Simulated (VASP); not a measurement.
Level of theory: optB86b-vdW, VASP's PBE PAW potentials (set 64) (plane waves; VASP 6.6.1).

VASP ran on this input.

**INCAR**
```
GGA = MK
NSW = 30
LASPH = .True.   # aspherical one-centre terms
LCHARG = .False.
LMAXMIX = 6   # l cut-off of mixed one-centre charges
NELM = 100
SYSTEM = Gd
EDIFFG = -0.01
ISMEAR = 1   # Methfessel-Paxton
ISIF = 4   # ions and shape, fixed volume
AGGAC = 0.0
ENCUT = 520
PREC = Accurate
LWAVE = .False.
LUSE_VDW = .True.
SIGMA = 0.1
PARAM1 = 0.1234
LREAL = .False.
EDIFF = 1E-7   # SCF stop (eV)
PARAM2 = 1.0
IBRION = 2   # conjugate gradients
ALGO = Normal
```

### KPOINTS
```
Automatic mesh
0
Gamma
12 12 7
0 0 0
```

**POSCAR**
```
Gd
1
    1.7577028383    -3.0444304164     0.0000000000
    1.7577028383     3.0444304164     0.0000000000
    0.0000000000     0.0000000000     5.5300760866
Gd
2
Direct
  0.3333330000   0.6666670000   0.2500000000
  0.6666670000   0.3333330000   0.7500000000
```

POTCAR, in this order: Gd_3 (PBE.64 set). Program: vasp_std.

What VASP printed:

**OUTCAR**
```
 ion  position               nearest neighbor table
   1  0.333  0.667  0.250-   2 3.43   2 3.43   2 3.43   2 3.43   2 3.43   2 3.43
   2  0.667  0.333  0.750-   1 3.43   1 3.43   1 3.43   1 3.43   1 3.43   1 3.43
  LATTYP: Found a hexagonal cell.
 ALAT       =     3.5154054998
 C/A-ratio  =     1.5730976375
 Subroutine PRICEL returns:
 Original cell was already a primitive cell.
 Subroutine GETGRP returns: Found 24 space group operations
The static configuration has the point symmetry D_3d.
 The point group associated with its full space group is D_6h.
The dynamic configuration has the point symmetry D_3d.
 Subroutine INISYM returns: Found 24 space group operations
 Subroutine IBZKPT returns following result:
 Found     76 irreducible k-points:

 Following reciprocal coordinates:
            Coordinates               Weight
  0.000000  0.000000  0.000000      1.000000
  0.083333  0.000000  0.000000      6.000000
  0.166667  0.000000  0.000000      6.000000
  0.250000  0.000000  0.000000      6.000000
  0.333333  0.000000  0.000000      6.000000
  0.416667  0.000000  0.000000      6.000000
  0.500000  0.000000  0.000000      3.000000
...
```

### OSZICAR
```
       N       E                     dE             d eps       ncg     rms          rms(c)
DAV:   1     0.454263466747E+02    0.45426E+02   -0.89731E+03  1976   0.124E+03
DAV:   2    -0.236056650075E+01   -0.47787E+02   -0.46759E+02  2186   0.243E+02
DAV:   3    -0.417348580309E+01   -0.18129E+01   -0.17343E+01  2669   0.281E+01
DAV:   4    -0.420658563562E+01   -0.33100E-01   -0.32998E-01  2337   0.385E+00
DAV:   5    -0.420756357294E+01   -0.97794E-03   -0.97769E-03  2891   0.492E-01    0.237E+01
DAV:   6    -0.421863983174E+01   -0.11076E-01   -0.18639E-02  2206   0.113E+00    0.142E+01
DAV:   7    -0.423262682316E+01   -0.13987E-01   -0.35182E-02  2114   0.155E+00    0.228E-01
DAV:   8    -0.423246798485E+01    0.15884E-03   -0.20028E-03  2361   0.332E-01    0.688E-02
DAV:   9    -0.423249457064E+01   -0.26586E-04   -0.21441E-04  2486   0.106E-01    0.338E-02
DAV:  10    -0.423249138112E+01    0.31895E-05   -0.33046E-05  2296   0.421E-02    0.384E-02
DAV:  11    -0.423249302605E+01   -0.16449E-05   -0.52249E-06  2381   0.156E-02    0.139E-03
DAV:  12    -0.423249319513E+01   -0.16908E-06   -0.37848E-07  2512   0.415E-03    0.389E-03
DAV:  13    -0.423249316168E+01    0.33447E-07   -0.25458E-08  1338   0.128E-03
   1 F= -.42324932E+01 E0= -.42328712E+01  d E =-.423249E+01
       N       E                     dE             d eps       ncg     rms          rms(c)
DAV:   1    -0.423295334267E+01   -0.46015E-03   -0.16865E-02  1996   0.945E-01    0.800E-02
DAV:   2    -0.423273098047E+01    0.22236E-03   -0.27441E-04  2291   0.135E-01    0.507E-02
DAV:   3    -0.423263477139E+01    0.96209E-04   -0.13510E-04  2559   0.878E-02    0.239E-02
DAV:   4    -0.423263531326E+01   -0.54187E-06   -0.17506E-05  2611   0.296E-02    0.132E-02
DAV:   5    -0.423263535044E+01   -0.37185E-07   -0.40896E-07  2441   0.454E-03
   2 F= -.42326354E+01 E0= -.42329322E+01  d E =-.142189E-03
       N       E                     dE             d eps       ncg     rms          rms(c)
DAV:   1    -0.423303611428E+01   -0.40080E-03   -0.18753E-02  1986   0.996E-01    0.844E-02
DAV:   2    -0.423278783378E+01    0.24828E-03   -0.30559E-04  2271   0.143E-01    0.536E-02
DAV:   3    -0.423268109811E+01    0.10674E-03   -0.14914E-04  2554   0.921E-02    0.259E-02
DAV:   4    -0.423268161317E+01   -0.51506E-06   -0.19450E-05  2601   0.312E-02    0.141E-02
DAV:   5    -0.423268165091E+01   -0.37745E-07   -0.47044E-07  2507   0.485E-03
   3 F= -.42326817E+01 E0= -.42328893E+01  d E =-.188489E-03
```

File OUTCAR:
```
------------------------ aborting loop because EDIFF is reached ----------------------------------------
  FORCE on cell =-STRESS in cart. coord.  units (eV):
  Direction    XX          YY          ZZ          XY          YZ          ZX
  --------------------------------------------------------------------------------------
  Total        0.9319141      0.9319139      0.9312909      0.0000000     -0.0000000      0.0000000
  in kB       25.2274781     25.2274744     25.2106088      0.0000000     -0.0000000      0.0000000
  external PRESSURE =      25.2218538 kB  Pullay stress =       0.0000000 kB
  volume of cell :       59.19
      direct lattice vectors                 reciprocal lattice vectors
     1.754539650 -3.038951595 -0.000000000     0.284975036 -0.164530426  0.000000000
     1.754539650  3.038951595 -0.000000000     0.284975036  0.164530426 -0.000000000
     0.000000000  0.000000000  5.550033995     0.000000000  0.000000000  0.180179077
 POSITION                                       TOTAL-FORCE (eV/Angst)
 -----------------------------------------------------------------------------------
      1.75454      1.01299      1.38751         0.000000      0.000000      0.000000
      1.75454     -1.01299      4.16253        -0.000000     -0.000000      0.000000
 -----------------------------------------------------------------------------------
    total drift:                                0.000002      0.000105     -0.000011
  FREE ENERGIE OF THE ION-ELECTRON SYSTEM (eV)
  ---------------------------------------------------
  free  energy   TOTEN  =        -4.2326816509 eV

  energy  without entropy=       -4.2333044508  energy(sigma->0) =       -4.23288925

 reached required accuracy - stopping structural energy minimisation
```
(Selected blocks of OUTCAR.)

**CONTCAR**
```
Gd
   1.00000000000000
     1.7545396498314654   -3.0389515954516444   -0.0000000000000000
     1.7545396498314654    3.0389515954516444   -0.0000000000000000
     0.0000000000000000    0.0000000000000000    5.5500339945820381
  Gd
     2
Direct
     0.3333330000000032    0.6666669999999968    0.2500000000000000
     0.6666669999999968    0.3333330000000032    0.7500000000000000
```

OUTCAR:
```
 val. band max:        3.7223613899   @ k =   0.4167   0.1667   0.2857

 cond. band min:       3.7516758397   @ k =   0.2500   0.0000   0.0000


 Fermi energy:         3.7256400009

 k-point     1 :       0.0000    0.0000    0.0000
  band No.  band energies     occupation
      1     -18.5441      2.00000
      2     -17.6327      2.00000
      3     -17.6327      2.00000
      4     -17.4731      2.00000
      5     -17.4731      2.00000
      6     -17.4259      2.00000
      7      -1.1411      2.00000
      8       1.4480      2.00000
      9       5.4675     -0.00000
     10       5.4675     -0.00000
     11       5.6893     -0.00000
     12       5.7664      0.00000
     13       6.2385      0.00000

 k-point     2 :       0.0833    0.0000    0.0000
  band No.  band energies     occupation
      1     -18.5211      2.00000
      2     -17.6840      2.00000
      3     -17.6496      2.00000
      4     -17.5274      2.00000
      5     -17.4794      2.00000
      6     -17.4364      2.00000
      7      -0.9494      2.00000
      8       1.6304      2.00000
      9       5.0218     -0.00000
     10       5.3531     -0.00000
     11       5.6483     -0.00000
     12       6.0128      0.00000
     13       6.1221      0.00000

 k-point     3 :       0.1667    0.0000    0.0000
  band No.  band energies     occupation
      1     -18.4551      2.00000
      2     -17.8237      2.00000
      3     -17.6941      2.00000
      4     -17.6703      2.00000
      5     -17.4980      2.00000
      6     -17.4681      2.00000
      7      -0.4132      2.00000
      8       2.0982      2.00000
      9       4.4095     -0.00000
     10       4.5751     -0.00000
     11       5.5758     -0.00000
     12       6.1808      0.00000
     13       6.2430      0.00000

 k-point     4 :       0.2500    0.0000    0.0000
  band No.  band energies     occupation
      1     -18.3550      2.00000
      2     -18.0131      2.00000
      3     -17.8537      2.00000
...
```

The 4f electrons are frozen in the core of the lanthanide potential, so 4f levels and their magnetism are missing. The run was also not spin-polarised, though Gd is a ferromagnet at low temperature. Gd is a metal: the printed band maximum and minimum are only the mesh's nearest levels below and above the Fermi energy, not the edges of a gap.

The crystal is elemental Gd in the hcp structure. This cell is one point of a volume scan, at 0.94 of the reference volume. Symmetry was kept, so distortions that lower it aren't found.
